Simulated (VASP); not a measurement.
Method: HSE06 screened hybrid, VASP's PBE PAW potentials (set 64) (plane waves; VASP).

A VASP calculation is set up with these files.

POSCAR:
```
Zn37O36
1
    4.9323206973    -8.5430314063     0.0000000000
    4.9323206973     8.5430314063     0.0000000000
    0.0000000000     0.0000000000    10.5847754337
Zn O
37 36
Direct
  0.2100052470   0.0995408301   0.2189534518
  0.1012158294   0.2255454918   0.0053345036
  0.1912115890   0.0856622021   0.7855150304
  0.1155934306   0.2176841088   0.4882662571
  0.2187739202   0.4467581698   0.2481171497
  0.1092971703   0.5583170962   0.0027848633
  0.2191590596   0.4442445738   0.7576104054
  0.1113232705   0.5552139292   0.5040871268
  0.2222158780   0.7766468451   0.2556622361
  0.1024242157   0.8717712531   0.0019416100
  0.2260550124   0.7780780732   0.7484469494
  0.1122339086   0.8906742292   0.5011356450
  0.5596665204   0.1077500359   0.2404182833
  0.4456905708   0.2195695460   0.9895402237
  0.5533278367   0.1131915282   0.7536953967
  0.4364786969   0.2294943667   0.4305064826
  0.5655534265   0.4556062065   0.2167327846
  0.4411804873   0.5667999317   0.0046684869
  0.5804650727   0.4738265595   0.7874484382
  0.4471919019   0.5488869284   0.4844250518
  0.5576764265   0.7813076433   0.2526943596
  0.4441213365   0.8868932836   0.9998477112
  0.5544820064   0.7787812041   0.7441146076
  0.4454778423   0.8941284143   0.4978197224
  0.8853398129   0.1090721773   0.2529821792
  0.7818240674   0.2247125287   0.9996909071
  0.8866575144   0.1113581120   0.7445553836
  0.7722705168   0.2212409448   0.4979603993
  0.8897319403   0.4451170821   0.2561364173
  0.7943420599   0.5645940345   0.0018348729
  0.8880023420   0.4408223506   0.7482178746
  0.7742748853   0.5533711309   0.5010789800
  0.8875964669   0.7779792498   0.2588427574
  0.7779398579   0.8904068644   0.9980365532
  0.8865430477   0.7786609909   0.7454426439
  0.7765135677   0.8898156922   0.4986596057
  0.3763290456   0.2954934725   0.6245697656
  0.1936824296   0.0870130643   0.4067959799
  0.1052824118   0.2256562908   0.1914105555
  0.2084823980   0.1029300127   0.9720623814
  0.1151816332   0.2187354163   0.6877457759
  0.2192388166   0.4450280048   0.4383004550
  0.1090626167   0.5572881828   0.1904317721
  0.2208397960   0.4457146270   0.9447017343
  0.1115140667   0.5544793852   0.6929769052
  0.2219338775   0.7766896350   0.4443521238
  0.1022821462   0.8717048839   0.1869667457
  0.2236946765   0.7771325250   0.9362623960
  0.1111251050   0.8877082052   0.6918184189
  0.5543470850   0.1118741555   0.4308448895
  0.4442000017   0.2209217442   0.1939456487
  0.5620022736   0.1065910525   0.9454992631
  0.4368927335   0.2287602513   0.7847026558
  0.5796559885   0.4721978520   0.4043625006
  0.4399724862   0.5614623543   0.1910685623
  0.5625817853   0.4572926178   0.9739951778
  0.4460202937   0.5494647967   0.6916949594
  0.5536559406   0.7788861820   0.4417049132
  0.4414473952   0.8849695542   0.1887144673
  0.5570294155   0.7799219762   0.9333055881
  0.4468403179   0.8944038242   0.6869454886
  0.8864019487   0.1122116378   0.4417159530
  0.7824006981   0.2259126982   0.1885840596
  0.8884408488   0.1114340179   0.9331008000
  0.7722989770   0.2198690254   0.6871257502
  0.8895846048   0.4449043062   0.4447257083
  0.7940650959   0.5638829501   0.1865023844
  0.8904149826   0.4449575846   0.9360169208
  0.7772753340   0.5543462741   0.6915723406
  0.8879320881   0.7776955311   0.4465610382
  0.7783901095   0.8886186661   0.1878199862
  0.8872504024   0.7797533332   0.9333826611
  0.7766004385   0.8895812999   0.6872499223
```

### INCAR
```
# general
SYSTEM   = Zn37O36
PREC     = Normal
ENCUT    = 400   # plane-wave cut-off (eV)
LREAL    = Auto   # projection in real space or not
LASPH    = T
ISYM     = 0
NELECT   = 662.0

# electronic loop
EDIFF    = 1E-5   # SCF stop (eV)
NELM     = 50
NELMIN   = 4
ALGO     = Normal   # blocked Davidson
LMAXMIX  = 4   # l cut-off of mixed one-centre charges

# smearing
ISMEAR   = 0
SIGMA    = 0.05   # width (eV)

# functional
GGA      = PE   # PBE
LHFCALC  = T
AEXX     = 0.25
HFSCREEN = 0.2
PRECFOCK = Fast

# ions
ISIF     = 0

# output
LWAVE    = F
LCHARG   = F
```

File KPOINTS:
```
K-points
0
G
 1 1 1
```

POTCAR, in this order: Zn O (PBE.64 set). Program: vasp_gam. Read from the step before: WAVECAR.

What VASP printed:

### OSZICAR
```
       N       E                     dE             d eps       ncg     rms          rms(c)
DAV:   1    -0.401872793109E+03   -0.40187E+03   -0.23751E+01   978   0.428E+01    0.104E+01
DAV:   2    -0.401683554905E+03    0.18924E+00   -0.12079E+01   954   0.145E+01    0.350E+00
DAV:   3    -0.401717813131E+03   -0.34258E-01   -0.10035E+00  1011   0.431E+00    0.198E+00
DAV:   4    -0.401722448708E+03   -0.46356E-02   -0.15493E-01   903   0.109E+00    0.113E+00
DAV:   5    -0.401718012767E+03    0.44359E-02   -0.96151E-03   975   0.452E-01    0.669E-01
DAV:   6    -0.401716041143E+03    0.19716E-02   -0.13616E-03  1101   0.221E-01    0.397E-01
DAV:   7    -0.401715501899E+03    0.53924E-03   -0.10959E-03   885   0.877E-02    0.238E-01
DAV:   8    -0.401715315398E+03    0.18650E-03   -0.19353E-04   894   0.524E-02    0.139E-01
DAV:   9    -0.401715242407E+03    0.72991E-04   -0.56717E-05   858   0.404E-02    0.818E-02
DAV:  10    -0.401715214808E+03    0.27599E-04   -0.29583E-05   579   0.187E-02    0.488E-02
DAV:  11    -0.401715202874E+03    0.11935E-04   -0.94981E-06   462   0.146E-02    0.296E-02
DAV:  12    -0.401715197078E+03    0.57960E-05   -0.60467E-06   462   0.142E-02
   1 F= -.40171520E+03 E0= -.40171520E+03  d E =-.402667E-11
```

### OUTCAR
```
------------------------ aborting loop because EDIFF is reached ----------------------------------------
  volume of cell :      892.02
      direct lattice vectors                 reciprocal lattice vectors
     4.932320697 -8.543031406  0.000000000     0.101372159 -0.058527234  0.000000000
     4.932320697  8.543031406  0.000000000     0.101372159  0.058527234  0.000000000
     0.000000000  0.000000000 10.584775434     0.000000000  0.000000000  0.094475316
  FREE ENERGIE OF THE ION-ELECTRON SYSTEM (eV)
  ---------------------------------------------------
  free  energy   TOTEN  =      -401.7151970776 eV

  energy  without entropy=     -401.7151970776  energy(sigma->0) =     -401.71519708

  exchange ACFDT corr.  =         0.00000000  see jH, gK, PRB 81, 115126
```
(Selected blocks of OUTCAR.)

OUTCAR:
```
 val. band max:        2.6839116166   @ k =   0.0000   0.0000   0.0000

 cond. band min:       4.5047882310   @ k =   0.0000   0.0000   0.0000


 Fermi energy:         2.9219766483

 k-point     1 :       0.0000    0.0000    0.0000
  band No.  band energies     occupation
      1     -19.5991      2.00000
      2     -19.2591      2.00000
      3     -19.2307      2.00000
      4     -19.1787      2.00000
      5     -19.1604      2.00000
      6     -19.1564      2.00000
      7     -19.1216      2.00000
      8     -19.1062      2.00000
      9     -19.0908      2.00000
     10     -18.9945      2.00000
     11     -18.9633      2.00000
     12     -18.9296      2.00000
     13     -18.9248      2.00000
     14     -18.9143      2.00000
     15     -18.8839      2.00000
     16     -18.8749      2.00000
     17     -18.8678      2.00000
     18     -18.8590      2.00000
     19     -18.8509      2.00000
     20     -18.8274      2.00000
     21     -18.8101      2.00000
     22     -18.8021      2.00000
     23     -18.7944      2.00000
     24     -18.7712      2.00000
     25     -18.7197      2.00000
     26     -18.6952      2.00000
     27     -18.6864      2.00000
     28     -18.6820      2.00000
     29     -18.6559      2.00000
     30     -18.6505      2.00000
     31     -18.6477      2.00000
     32     -18.6270      2.00000
     33     -18.5659      2.00000
     34     -18.4929      2.00000
     35     -18.2683      2.00000
     36     -18.2630      2.00000
     37      -7.4172      2.00000
     38      -7.2645      2.00000
     39      -7.2424      2.00000
     40      -7.2114      2.00000
     41      -7.1746      2.00000
     42      -7.1300      2.00000
     43      -7.1249      2.00000
     44      -7.0997      2.00000
     45      -7.0269      2.00000
     46      -7.0188      2.00000
     47      -6.9948      2.00000
     48      -6.9898      2.00000
     49      -6.9694      2.00000
     50      -6.9677      2.00000
     51      -6.9670      2.00000
...
```

This is a single-point run: the ions were held fixed and not relaxed with HSE06. The band edges that VASP prints are the highest filled and lowest empty levels of the charged defect cell, not the band edges of pure ZnO. The cell is charged, with a uniform compensating background. The supercell is sampled at Γ alone, which is coarse: total energies, pressure and levels can be off, energies of defects by several tenths of an eV.

The cell is a supercell with a defect, built from ZnO (wurtzite): Zn_i (interstitial zinc), charge -2. Interstitial zinc is a donor in ZnO, so this negative charge state is hypothetical: the two added electrons may sit in a conduction-band-like state of the small cell and not be bound to the defect. The cell's shape comes from a PBE relaxation. The run is not spin-polarised, so no state with unpaired spins was tried.
